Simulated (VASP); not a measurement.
Output of a VASP run:

File OSZICAR:
```
...
DAV:  18    -0.106719676341E+03    0.25597E-01   -0.24113E-01  5584   0.361E+00    0.166E+00
DAV:  19    -0.106714914908E+03    0.47614E-02   -0.52091E-02  5528   0.154E+00    0.122E+00
DAV:  20    -0.106707649559E+03    0.72653E-02   -0.47897E-02  5536   0.158E+00    0.103E+00
DAV:  21    -0.106702072773E+03    0.55768E-02   -0.21149E-02  6000   0.110E+00    0.531E-01
DAV:  22    -0.106701262200E+03    0.81057E-03   -0.31874E-03  5312   0.347E-01    0.324E-01
DAV:  23    -0.106700937499E+03    0.32470E-03   -0.24921E-03  5576   0.303E-01    0.179E-01
DAV:  24    -0.106700972007E+03   -0.34508E-04   -0.78695E-04  5464   0.170E-01    0.903E-02
DAV:  25    -0.106701119650E+03   -0.14764E-03   -0.58559E-04  5112   0.140E-01    0.484E-02
DAV:  26    -0.106701270315E+03   -0.15067E-03   -0.21455E-04  4856   0.966E-02    0.331E-02
DAV:  27    -0.106701337227E+03   -0.66912E-04   -0.22673E-05  3136   0.269E-02    0.343E-02
DAV:  28    -0.106701415306E+03   -0.78078E-04   -0.25558E-05  2920   0.458E-02    0.149E-02
DAV:  29    -0.106701447125E+03   -0.31819E-04   -0.23305E-05  3072   0.232E-02    0.804E-03
DAV:  30    -0.106701460115E+03   -0.12990E-04   -0.52817E-06  2200   0.147E-02    0.704E-03
DAV:  31    -0.106701491262E+03   -0.31147E-04   -0.43677E-06  2368   0.908E-03    0.668E-03
DAV:  32    -0.106701497020E+03   -0.57572E-05   -0.30632E-06  2296   0.137E-02
   1 F= -.10670150E+03 E0= -.10669988E+03  d E =-.106701E+03
       N       E                     dE             d eps       ncg     rms          rms(c)
DAV:   1    -0.106701372120E+03    0.11914E-03   -0.74636E-02  3720   0.160E+00    0.750E-02
DAV:   2    -0.106704269169E+03   -0.28970E-02   -0.16898E-02  5144   0.948E-01    0.633E-01
DAV:   3    -0.106701839348E+03    0.24298E-02   -0.11418E-02  5656   0.868E-01    0.666E-02
DAV:   4    -0.106701910869E+03   -0.71522E-04   -0.75981E-04  5448   0.199E-01    0.917E-02
DAV:   5    -0.106701879783E+03    0.31087E-04   -0.35457E-04  5328   0.172E-01    0.438E-02
DAV:   6    -0.106701865716E+03    0.14067E-04   -0.13155E-04  4392   0.982E-02    0.234E-02
DAV:   7    -0.106701876118E+03   -0.10402E-04   -0.10749E-04  4544   0.761E-02    0.357E-02
DAV:   8    -0.106701874924E+03    0.11946E-05   -0.11060E-04  4344   0.780E-02    0.396E-02
DAV:   9    -0.106701870082E+03    0.48414E-05   -0.87706E-05  4016   0.776E-02
   2 F= -.10670187E+03 E0= -.10670031E+03  d E =-.373063E-03
       N       E                     dE             d eps       ncg     rms          rms(c)
DAV:   1    -0.106697966595E+03    0.39083E-02   -0.67187E-01  3648   0.481E+00    0.231E-01
DAV:   2    -0.106725706828E+03   -0.27740E-01   -0.16415E-01  5176   0.295E+00    0.197E+00
DAV:   3    -0.106702183869E+03    0.23523E-01   -0.11326E-01  5600   0.270E+00    0.223E-01
DAV:   4    -0.106702776410E+03   -0.59254E-03   -0.79992E-03  5448   0.640E-01    0.290E-01
DAV:   5    -0.106702497800E+03    0.27861E-03   -0.39119E-03  5752   0.544E-01    0.153E-01
DAV:   6    -0.106702317392E+03    0.18041E-03   -0.13808E-03  5696   0.302E-01    0.813E-02
DAV:   7    -0.106702477465E+03   -0.16007E-03   -0.13282E-03  5360   0.302E-01    0.171E-01
DAV:   8    -0.106702394023E+03    0.83441E-04   -0.18232E-03  5624   0.384E-01    0.125E-01
DAV:   9    -0.106702280229E+03    0.11379E-03   -0.72449E-04  5696   0.235E-01    0.487E-02
DAV:  10    -0.106702272504E+03    0.77254E-05   -0.22970E-04  5304   0.825E-02    0.331E-02
DAV:  11    -0.106702265830E+03    0.66737E-05   -0.73318E-05  4272   0.606E-02
   3 F= -.10670227E+03 E0= -.10670089E+03  d E =-.768810E-03
```

**OUTCAR**
```
------------------------ aborting loop because EDIFF is reached ----------------------------------------
  FORCE on cell =-STRESS in cart. coord.  units (eV):
  Direction    XX          YY          ZZ          XY          YZ          ZX
  --------------------------------------------------------------------------------------
  Total       -3.8257885     -6.7093350     -1.2712022      0.0000000      0.0000000      0.0000000
  in kB      -16.6122168    -29.1330603     -5.5197734      0.0000000      0.0000000      0.0000000
  external PRESSURE =     -17.0883502 kB  Pullay stress =       0.0000000 kB
  volume of cell :      368.98
      direct lattice vectors                 reciprocal lattice vectors
     2.969266526  0.000000000  0.000000000     0.336783509  0.000000000  0.000000000
     0.000000000  4.199177436  0.000000000     0.000000000  0.238141878  0.000000000
     0.000000000  0.000000000 29.593105451     0.000000000  0.000000000  0.033791655
 POSITION                                       TOTAL-FORCE (eV/Angst)
 -----------------------------------------------------------------------------------
      0.00000      2.09959      8.45213        -0.000000      0.000000      0.010354
      0.00000      0.00000     10.59969         0.000000      0.000000     -0.006820
      0.00000      2.09959     12.70860         0.000000      0.000000     -0.004129
      0.00000      0.00000     14.79655         0.000000      0.000000     -0.000000
      0.00000      2.09959     16.88451         0.000000     -0.000000      0.004129
      0.00000      0.00000     18.99342         0.000000      0.000000      0.006820
      0.00000      2.09959     21.14097         0.000000      0.000000     -0.010354
      1.48463      0.00000      8.72991         0.000000      0.000000      0.015099
      1.48463      2.09959     10.57541         0.000000      0.000000      0.002818
      1.48463      0.00000     12.71398         0.000000      0.000000     -0.008022
      1.48463      2.09959     14.79655         0.000000      0.000000     -0.000000
      1.48463      0.00000     16.87912         0.000000      0.000000      0.008022
      1.48463      2.09959     19.01770         0.000000      0.000000     -0.002818
      1.48463      0.00000     20.86319         0.000000      0.000000     -0.015099
 -----------------------------------------------------------------------------------
    total drift:                                0.000000      0.000000      0.000000
  FREE ENERGIE OF THE ION-ELECTRON SYSTEM (eV)
  ---------------------------------------------------
  free  energy   TOTEN  =      -106.7022658299 eV

  energy  without entropy=     -106.6981367168  energy(sigma->0) =     -106.70088946

 reached required accuracy - stopping structural energy minimisation
```
(Selected blocks of OUTCAR.)

File POSCAR:
```
TiCo(110) slab
1
    2.9692665255     0.0000000000     0.0000000000
    0.0000000000     4.1991774361     0.0000000000
    0.0000000000     0.0000000000    29.5931054505
Ti Co
7 7
Direct
  0.0000000000   0.5000000000   0.2856902872
  0.0000000000   0.0000000000   0.3581661859
  0.0000000000   0.5000000000   0.4292626272
  0.0000000000   0.0000000000   0.5000000000
  0.0000000000   0.5000000000   0.5707373728
  0.0000000000   0.0000000000   0.6418338141
  0.0000000000   0.5000000000   0.7143097128
  0.5000000000   0.0000000000   0.2951084974
  0.5000000000   0.5000000000   0.3570452862
  0.5000000000   0.0000000000   0.4297694374
  0.5000000000   0.5000000000   0.5000000000
  0.5000000000   0.0000000000   0.5702305626
  0.5000000000   0.5000000000   0.6429547138
  0.5000000000   0.0000000000   0.7048915026
```

Question: Write an INCAR and KPOINTS that could have produced this output.

Answer: This is not unique; one that fits is the input of the run itself, PBE GGA, plane waves, VASP's PBE PAW potentials (set 64).

File KPOINTS:
```
Automatic mesh
0
Gamma
9 7 1
0 0 0
```

**INCAR**
```
SYSTEM = TiCo(110) slab
PREC = Normal
ENCUT = 400
EDIFF = 1E-5
NELM = 100
ALGO = Normal
LREAL = .FALSE.
LASPH = .TRUE.
ISMEAR = 1
SIGMA = 0.1
GGA = PE
LMAXMIX = 4
LWAVE = .TRUE.
LCHARG = .FALSE.
NELMIN = 4
LDIPOL = .TRUE.
IDIPOL = 3
DIPOL = 0.5 0.5 0.5
IBRION = 2
ISIF = 2
NSW = 120
EDIFFG = -0.03
```

POTCAR, in this order: Ti_sv Co (PBE.64 set). Program: vasp_std.

The cell is a thin slab with vacuum, built from TiCo (CsCl type): (110) face. The run is not spin-polarised, so no magnetic state was tried.
